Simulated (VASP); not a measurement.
```yaml
crystal:
  lattice:
    - [0.00000, 2.82900, 2.82900]
    - [2.82900, 0.00000, 2.82900]
    - [2.82900, 2.82900, 0.00000]
  atoms:
    - { symbol: Ge, position: [0.00000, 0.00000, 0.00000] }
    - { symbol: Ge, position: [0.25000, 0.25000, 0.25000] }
```

The base run (VASP): PBE GGA, plane waves, VASP's PBE PAW potentials (set 64). Numerical set-up: 400 eV cut-off, 7×7×7 Γ-centred mesh, Gaussian smearing of 0.050 eV, potentials Ge_d.

The base run took about 10 core-seconds. Times come from single runs on busy shared machines, so they are rough: good to a factor of about 2.

Pressures at a finite cut-off, here 400 eV, hold a Pulay part, which wasn't tested here.

```json
[
 {"setting": "GGA = PS", "cost over the base run": "within a factor of 2", "electronic steps": "12", "pressure (GPa)": "0.21"},
 {"setting": "IVDW = 11", "cost over the base run": "within a factor of 2", "electronic steps": "12", "pressure (GPa)": "2.34"},
 {"setting": "IVDW = 13", "cost over the base run": "within a factor of 2", "electronic steps": "12", "pressure (GPa)": "0.88"},
 {"setting": "GGA = RE", "cost over the base run": "within a factor of 2", "electronic steps": "12", "pressure (GPa)": "4.40"},
 {"setting": "base run", "cost over the base run": "reference", "electronic steps": "12", "pressure (GPa)": "3.20"},
 {"setting": "GGA = AM", "cost over the base run": "within a factor of 2", "electronic steps": "12", "pressure (GPa)": "0.32"},
 {"setting": "AGGAC = 0.0, GGA = BO, LUSE_VDW = .TRUE., PARAM1 = 0.1833333333, PARAM2 = 0.22", "cost over the base run": "(withheld)", "electronic steps": "12", "pressure (GPa)": "(withheld)"}
]
```

### Question
What belongs in the gaps?

### Answer

- AGGAC = 0.0, GGA = BO, LUSE_VDW = .TRUE., PARAM1 = 0.1833333333, PARAM2 = 0.22, cost over the base run: about 2 times
- AGGAC = 0.0, GGA = BO, LUSE_VDW = .TRUE., PARAM1 = 0.1833333333, PARAM2 = 0.22, pressure (GPa): 2.86

Left out are runs that failed, have no time on record or changed the cell.

The compound is Ge in the diamond structure. The cell was not relaxed at this level.
